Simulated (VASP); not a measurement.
## TcS2: single point with LDA+U

Crystal: TcS2.

```xyz
3
Lattice="1.8329 1.0582 5.5416 -1.8329 1.0582 5.5416 0.0000 -2.1165 5.5416" Properties=species:S:1:pos:R:3 pbc="T T T"
Tc    0.0000    0.0000    0.0000
S     0.0000    0.0000    4.1894
S     0.0000    0.0000   12.4353
```

The cell was built by a generator and needn't be a form met in nature.

* Program: VASP 6.6.1
* Task: single point
* Functional: LDA
* Potentials or basis: VASP PAW LDA potentials, release 64 (Tc_pv, S)
* Cutoff: 520 eV
* k mesh: 6 × 6 × 6
* Occupations: gaussian, width 0.05 eV
* Spin: collinear spin, ferromagnetic start
* Starting moments: [0.5, 0.0, 0.0] μB
* Hubbard terms: Tc d U = 7 eV
* Further INCAR settings: ALGO = Normal; EDIFF = 1e-06

* Pressure: -6.7 GPa
* Largest force: 0.595 eV/Å
* Band gap on the k mesh: 0.77 eV, indirect (least direct gap 1.25 eV)
* Net moment: 3.00 μB per cell
* Site moments: Tc +3.25; S -0.12 μB
* Valence electrons inside the program's atomic spheres: Tc 11.53; S 3.67

Forces in eV/Å, atoms in the order of the input:
```
Tc   0.000  0.000  0.000
S    0.000  0.000  0.595
S    0.000  0.000 -0.595
```

Stress tensor (GPa, compression positive):
```
-8.09  0.00  0.00
 0.00 -8.09  0.00
 0.00  0.00 -3.86
```

Levels at points of the mesh, in eV from the valence-band top:
Spin up:
```
           k point  band 10  band 11  band 12  band 13  band 14  band 15  band 16
(0.00, 0.00, 0.00)    -4.71    -2.73    -0.60    -0.60     0.00     1.99     1.99
(0.50, 0.00, 0.00)    -3.81    -3.75    -2.65    -2.18    -1.90     1.41     1.61
(0.50, 0.50, 0.00)    -4.26    -3.53    -3.02    -2.23    -1.47     2.18     2.29
(0.50, 0.50, 0.50)    -4.67    -2.21    -1.63    -0.83    -0.83     2.18     2.18
```
Spin down:
| k point | band 8 | band 9 | band 10 | band 11 | band 12 | band 13 | band 14 | band 15 |
| --- | --- | --- | --- | --- | --- | --- | --- | --- |
| (0.00, 0.00, 0.00) | -3.51 | -0.64 | -0.64 | -0.08 | 1.51 | 1.51 | 2.61 | 3.62 |
| (0.50, 0.00, 0.00) | -3.25 | -3.22 | -2.16 | -1.86 | 1.46 | 2.42 | 2.76 | 3.85 |
| (0.50, 0.50, 0.00) | -3.04 | -2.20 | -2.08 | -1.47 | 0.87 | 2.57 | 2.87 | 4.19 |
| (0.50, 0.50, 0.50) | -3.32 | -2.28 | -0.87 | -0.87 | 1.48 | 1.48 | 2.32 | 3.87 |

Eigenvalues of the final occupation matrices:
```csv
site,spin,trace,eigenvalues
site 1 d,1,3.99,0.61 0.61 0.93 0.93 0.93
site 1 d,2,0.81,0.06 0.06 0.06 0.32 0.32
```

Wall time 3.9 min on 1 thread of Intel(R) Xeon(R) Platinum 8375C CPU @ 2.90GHz (Ice Lake), with other jobs on the host, peak memory 0.28 GiB.

A k mesh can miss the band edges. The state reached can hang on the start; a lower one may exist.
